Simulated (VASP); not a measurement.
Data:

```
CELL_PARAMETERS angstrom
      3.75430     0.00000     0.00000
     -1.87715     3.25132     0.00000
      0.00000     0.00000     6.25808
ATOMIC_POSITIONS crystal
  Cu 0.33333 0.66667 0.00414
  Cu 0.66667 0.33333 0.50414
  Cl 0.33333 0.66667 0.37086
  Cl 0.66667 0.33333 0.87086
```

All values below come from r2SCAN meta-GGA, VASP's PBE PAW potentials (set 64) (plane waves; VASP). Numerical set-up: 400 eV cut-off, 8×8×4 Γ-centred mesh, tetrahedra with Blöchl corrections, potentials Cu Cl.

The cores are frozen, which limits the accuracy of field gradients.

**Question.** Give the principal components of the electric field gradient (V/Å²) and the asymmetry η at each nucleus.

**Answer.** 
```
atom   Vxx   Vyy   Vzz     η
----  ----  ----  ----  ----
Cu1    2.5   2.5  -5.0  0.00
Cu2    2.5   2.5  -5.0  0.00
Cl3   -5.4  -5.4  10.8  0.00
Cl4   -5.4  -5.4  10.8  0.00
```

The structure was generated: CuCl was put into the wurtzite type (P6_3mc), which need not be its known phase. It was relaxed first.
